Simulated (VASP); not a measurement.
Input:

```yaml
crystal:
  lattice:
    - [3.98255, 0.00000, 0.00000]
    - [0.00000, 3.98255, 0.00000]
    - [0.00000, 0.00000, 3.98255]
  atoms:
    - { symbol: K, position: [0.00000, 0.00000, 0.00000] }
    - { symbol: Mg, position: [0.50000, 0.50000, 0.50000] }
    - { symbol: H, position: [0.50000, 0.00000, 0.50000] }
    - { symbol: H, position: [0.00000, 0.50000, 0.50000] }
    - { symbol: H, position: [0.50000, 0.50000, 0.00000] }
```

Level of theory: r2SCAN meta-GGA, VASP's PBE PAW potentials (set 64) (plane waves; VASP). Settings: 400 eV cut-off, 6×6×6 Γ-centred mesh, tetrahedra with Blöchl corrections, potentials K_sv Mg H.

Problem. The job: KMgH$_{3}$ (space group Pm-3m), 5 atoms, r2SCAN, static run, 400 eV, 6×6×6 Γ-centred mesh, then bands along Γ–X–M–Γ–R–X and R–M with 10 k-points per segment. Roughly how much core time does it take on a busy server core?

Solution. About 2 core-minutes (one run on a shared machine, a rough figure). The time includes the band path. The self-consistent part had 20 irreducible k-points, 11 bands, up to 1189 plane waves and 21 electronic steps.

The structure comes from a computed database's KMgH3 entry (Pm-3m); how it stands against other phases isn't given here. It was relaxed first.
